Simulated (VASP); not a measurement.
Level of theory: LDA (Ceperley-Alder, Perdew-Zunger), VASP's LDA PAW potentials (set 64) (plane waves; VASP).

A VASP calculation is set up with these files.

INCAR:
```
ALGO = Normal
EDIFF = 1E-7
ENCUT = 520
ISIF = 2
ISMEAR = -5
LASPH = .TRUE.
LCHARG = .TRUE.
LMAXMIX = 4
LORBIT = 11
LREAL = .FALSE.
LWAVE = .FALSE.
NEDOS = 601
NELM = 100
PREC = Accurate
SYSTEM = Te
```

**POSCAR**
```
Te
4.2759650
  0.5000000546  -0.8660254366   0.0000000000
  0.5000000546   0.8660254366   0.0000000000
  0.0000000000   0.0000000000   1.3885218474
Te
3
direct
  1.0000000000   0.2872114121   0.6666670000
  0.7127885879   0.7127885879   0.0000000000
  0.2872114121   1.0000000000   0.3333330000
```

File KPOINTS:
```
Automatic mesh
0
Gamma
11 11 7
0 0 0
```

POTCAR, in this order: Te (LDA.64 set). Program: vasp_std.

The resulting files:

**OUTCAR**
```
 ion  position               nearest neighbor table
   1  0.000  0.287  0.667-   2 2.91   3 2.91   2 3.31   2 3.31   3 3.31   3 3.31
   2  0.713  0.713  0.000-   3 2.91   1 2.91   1 3.31   3 3.31   3 3.31   1 3.31
   3  0.287  0.000  0.333-   2 2.91   1 2.91   2 3.31   2 3.31   1 3.31   1 3.31
  LATTYP: Found a hexagonal cell.
 ALAT       =     4.2759652384
 C/A-ratio  =     1.3885217700
 Subroutine PRICEL returns:
 Original cell was already a primitive cell.
 Subroutine GETGRP returns: Found  6 space group operations
The static configuration has the point symmetry C_2 .
 The point group associated with its full space group is D_3 .
The dynamic configuration has the point symmetry C_2 .
 Subroutine INISYM returns: Found  6 space group operations
 Subroutine IBZKPT returns following result:
 Found     94 irreducible k-points:

 Following reciprocal coordinates:
            Coordinates               Weight
  0.000000  0.000000  0.000000      1.000000
  0.090909 -0.000000  0.000000      6.000000
  0.181818 -0.000000  0.000000      6.000000
  0.272727  0.000000  0.000000      6.000000
  0.363636 -0.000000  0.000000      6.000000
  0.454545 -0.000000  0.000000      6.000000
  0.090909  0.090909  0.000000      6.000000
  0.181818  0.090909  0.000000     12.000000
  0.272727  0.090909  0.000000     12.000000
  0.363636  0.090909  0.000000     12.000000
  0.454545  0.090909  0.000000      6.000000
  0.181818  0.181818  0.000000      6.000000
  0.272727  0.181818  0.000000     12.000000
  0.363636  0.181818  0.000000     12.000000
  0.272727  0.272727  0.000000      6.000000
  0.363636  0.272727  0.000000      6.000000
  0.000000  0.000000  0.142857      2.000000
  0.090909 -0.000000  0.142857      6.000000
 -0.000000  0.090909  0.142857      6.000000
  0.181818 -0.000000  0.142857      6.000000
 -0.000000  0.181818  0.142857      6.000000
  0.272727  0.000000  0.142857      6.000000
  0.000000  0.272727  0.142857      6.000000
  0.363636 -0.000000  0.142857      6.000000
 -0.000000  0.363636  0.142857      6.000000
  0.454545 -0.000000  0.142857      6.000000
 -0.000000  0.454545  0.142857      6.000000
  0.090909  0.090909  0.142857     12.000000
  0.181818  0.090909  0.142857     12.000000
 -0.090909  0.272727  0.142857     12.000000
  0.272727  0.090909  0.142857     12.000000
 -0.090909  0.363636  0.142857     12.000000
  0.363636  0.090909  0.142857     12.000000
 -0.090909  0.454545  0.142857     12.000000
  0.454545  0.090909  0.142857     12.000000
  0.181818  0.181818  0.142857     12.000000
  0.272727  0.181818  0.142857     12.000000
 -0.181818  0.454545  0.142857     12.000000
  0.363636  0.181818  0.142857     12.000000
 -0.181818 -0.454545  0.142857     12.000000
   k-points           NKPTS =     94   k-points in BZ     NKDIM =     94   number of bands    NBANDS=     13
   number of dos      NEDOS =    601   number of ions     NIONS =      3
   total plane-waves  NPLWV =  49152
   dimension x,y,z NGX =    32 NGY =   32 NGZ =   48
   dimension x,y,z NGXF=    64 NGYF=   64 NGZF=   96
   ions per type =               3
   PREC   = accura    normal or accurate (medium, high low for compatibility)
   ISTART =      0    job   : 0-new  1-cont  2-samecut
   ICHARG =      2    charge: 1-file 2-atom 10-const
   ISPIN  =      1    spin polarized calculation?
   LNONCOLLINEAR =      F non collinear calculations
   LSORBIT =      F    spin-orbit coupling
   INIWAV =      1    electr: 0-lowe 1-rand  2-diag
   ENCUT  =  520.0 eV  38.22 Ry    6.18 a.u.   7.95  7.95 11.04*2*pi/ulx,y,z
   NELM   =    100;   NELMIN=  2; NELMDL= -5     # of ELM steps
   EDIFF  = 0.1E-06   stopping-criterion for ELM
...
```

### OSZICAR
```
       N       E                     dE             d eps       ncg     rms          rms(c)
DAV:   1     0.795662690796E+02    0.79566E+02   -0.67006E+03  2444   0.112E+03
DAV:   2    -0.564250052937E+01   -0.85209E+02   -0.82264E+02  3235   0.160E+02
DAV:   3    -0.113390946376E+02   -0.56966E+01   -0.56453E+01  3044   0.470E+01
DAV:   4    -0.114450546267E+02   -0.10596E+00   -0.10588E+00  2856   0.771E+00
DAV:   5    -0.114470718834E+02   -0.20173E-02   -0.20172E-02  2996   0.105E+00    0.135E+01
DAV:   6    -0.114232663234E+02    0.23806E-01   -0.13828E-02  2599   0.768E-01    0.838E+00
DAV:   7    -0.114141224710E+02    0.91439E-02   -0.27153E-02  2569   0.103E+00    0.280E-01
DAV:   8    -0.114136543546E+02    0.46812E-03   -0.42885E-03  2474   0.430E-01    0.137E-01
DAV:   9    -0.114136666096E+02   -0.12255E-04   -0.13383E-04  3038   0.897E-02    0.732E-02
DAV:  10    -0.114136625619E+02    0.40477E-05   -0.93740E-06  2819   0.215E-02    0.810E-03
DAV:  11    -0.114136620169E+02    0.54498E-06   -0.18323E-06  2679   0.889E-03    0.286E-03
DAV:  12    -0.114136619000E+02    0.11698E-06   -0.22897E-07  1852   0.320E-03    0.134E-03
DAV:  13    -0.114136616958E+02    0.20411E-06   -0.26585E-08  1307   0.119E-03    0.280E-04
DAV:  14    -0.114136616441E+02    0.51794E-07   -0.32253E-09  1257   0.489E-04
   1 F= -.11413662E+02 E0= -.11413662E+02  d E =0.000000E+00
```

OUTCAR:
```
------------------------ aborting loop because EDIFF is reached ----------------------------------------
  FORCE on cell =-STRESS in cart. coord.  units (eV):
  Direction    XX          YY          ZZ          XY          YZ          ZX
  --------------------------------------------------------------------------------------
  Total       -0.0166292     -0.0166292     -0.0277215      0.0000000     -0.0000000      0.0000000
  in kB       -0.2833978     -0.2833977     -0.4724336      0.0000000     -0.0000000      0.0000000
  external PRESSURE =      -0.3464097 kB  Pullay stress =       0.0000000 kB
  volume of cell :       94.01
      direct lattice vectors                 reciprocal lattice vectors
     2.137982733 -3.703094456  0.000000000     0.233865312 -0.135022211  0.000000000
     2.137982733  3.703094456  0.000000000     0.233865312  0.135022211  0.000000000
     0.000000000  0.000000000  5.937270821     0.000000000  0.000000000  0.168427554
 POSITION                                       TOTAL-FORCE (eV/Angst)
 -----------------------------------------------------------------------------------
      0.61405      1.06357      3.95818         0.002458      0.004257     -0.000000
      3.04786      0.00000      0.00000        -0.004915      0.000000     -0.000000
      0.61405     -1.06357      1.97909         0.002458     -0.004257      0.000000
 -----------------------------------------------------------------------------------
    total drift:                               -0.000200     -0.000409      0.000016
  FREE ENERGIE OF THE ION-ELECTRON SYSTEM (eV)
  ---------------------------------------------------
  free  energy   TOTEN  =       -11.4136616441 eV

  energy  without entropy=      -11.4136616441  energy(sigma->0) =      -11.41366164

 total charge

# of ion       s       p       d       tot
------------------------------------------
    1        1.446   1.816   0.051   3.312
    2        1.446   1.816   0.051   3.312
    3        1.446   1.816   0.051   3.312
--------------------------------------------------
tot          4.337   5.447   0.154   9.937
```
(Selected blocks of OUTCAR.)

**OUTCAR**
```
 val. band max:        6.6967600568   @ k =   0.3636   0.2727   0.4286

 cond. band min:       7.0798462520   @ k =   0.0000   0.0000   0.4286


 Fermi energy:         6.7114475574

 k-point     1 :       0.0000    0.0000    0.0000
  band No.  band energies     occupation
      1      -7.2194      2.00000
      2      -3.7680      2.00000
      3      -3.7680      2.00000
      4       3.9079      2.00000
      5       4.2712      2.00000
      6       4.2712      2.00000
      7       5.0407      2.00000
      8       5.0407      2.00000
      9       5.6532      2.00000
     10       7.8577      0.00000
     11       7.8577      0.00000
     12       8.5525      0.00000
     13      11.6310      0.00000

 k-point     2 :       0.0909   -0.0000    0.0000
  band No.  band energies     occupation
      1      -7.1503      2.00000
      2      -3.7706      2.00000
      3      -3.7437      2.00000
      4       3.2538      2.00000
      5       3.7899      2.00000
      6       3.9853      2.00000
      7       5.3948      2.00000
      8       5.5803      2.00000
      9       6.1160      2.00000
     10       7.5005      0.00000
     11       7.7694      0.00000
     12       8.3640      0.00000
     13      11.3863      0.00000

 k-point     3 :       0.1818   -0.0000    0.0000
  band No.  band energies     occupation
      1      -6.9465      2.00000
      2      -3.8111      2.00000
      3      -3.6728      2.00000
      4       2.3465      2.00000
      5       3.1497      2.00000
      6       3.5633      2.00000
      7       5.8082      2.00000
      8       5.8737      2.00000
      9       6.1263      2.00000
     10       7.5805      0.00000
     11       7.6495      0.00000
     12       8.1623      0.00000
     13      10.6726      0.00000

 k-point     4 :       0.2727    0.0000    0.0000
  band No.  band energies     occupation
      1      -6.6219      2.00000
      2      -3.9646      2.00000
      3      -3.5684      2.00000
...
```

Unless said otherwise, spin-orbit coupling is left out, though it shifts the bands of the heavy elements here.

The band edges printed above are taken from the mesh points only. This mesh skips the zone face at k_z = 1/2, with the points A and H, so the gap between these edges is too wide; a band path or a denser mesh through that face is needed for the true one.

The crystal is Te in the trigonal structure. It was relaxed first, which changed the volume by -8 %.
